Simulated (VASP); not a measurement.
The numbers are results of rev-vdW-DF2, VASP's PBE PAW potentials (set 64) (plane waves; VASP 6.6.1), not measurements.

VASP input:

### INCAR
```
# general
SYSTEM  =NiSi2
PREC    =Accurate
ENCUT   =520
LREAL   =F
LASPH   =T

# electronic loop
EDIFF   =1E-7
NELM    =100
ALGO    =Normal
LMAXMIX =4

# smearing
ISMEAR  =1
SIGMA   =0.1

# functional
GGA     =MK
LUSE_VDW=T
AGGAC   =0.0
PARAM1  =0.1234568
PARAM2  =0.7114
ZAB_VDW =-1.8867

# ions
ISIF    =2

# output
LWAVE   =F
LCHARG  =F
```

### POSCAR
```
NiSi2
5.4954980
  0.0000000000   0.4999999967   0.4999999967
  0.4999999967   0.0000000000   0.4999999967
  0.4999999967   0.4999999967   0.0000000000
Si Ni
2 1
Cart
  0.2499999983   0.2499999983   0.2499999983
  0.7499999950   0.7499999950   0.7499999950
  0.0000000000   0.0000000000   0.0000000000
```

KPOINTS:
```
kpoints
0
Gamma
 10 10 10
0 0 0
```

POTCAR, in this order: Si Ni (PBE.64 set). Program: vasp_std.

Task: What does the run give for the energy per atom (σ→0), pressure, band gap (on the k-mesh)?

Result: 
energy per atom (σ→0): -417.1 kJ/mol-atom
band gap (on the k-mesh): none (metal, semimetal or under 0.01 eV)
pressure: -4.67 GPa

**OSZICAR**
```
...
DAV:   9    -0.129720076217E+02    0.42881E-01   -0.29588E-01  1498   0.113E+01    0.641E-01
DAV:  10    -0.129692533660E+02    0.27543E-02   -0.13917E-02  1586   0.264E+00    0.249E-01
DAV:  11    -0.129692608402E+02   -0.74742E-05   -0.10522E-03  1486   0.267E-01    0.616E-02
DAV:  12    -0.129692805447E+02   -0.19704E-04   -0.42599E-05  1536   0.659E-02    0.222E-02
DAV:  13    -0.129692743529E+02    0.61917E-05   -0.14781E-05  1748   0.921E-02    0.577E-03
DAV:  14    -0.129692743628E+02   -0.98876E-08   -0.23734E-06  1657   0.149E-02    0.342E-03
DAV:  15    -0.129692743252E+02    0.37651E-07   -0.29598E-07  1185   0.128E-02
   1 F= -.12969274E+02 E0= -.12968851E+02  d E =-.127031E-02
```

The compound is NiSi2 in the fluorite structure. This cell is one point of a volume scan, at 1.03 of the reference volume. The run is not spin-polarised, so no magnetic state was tried.
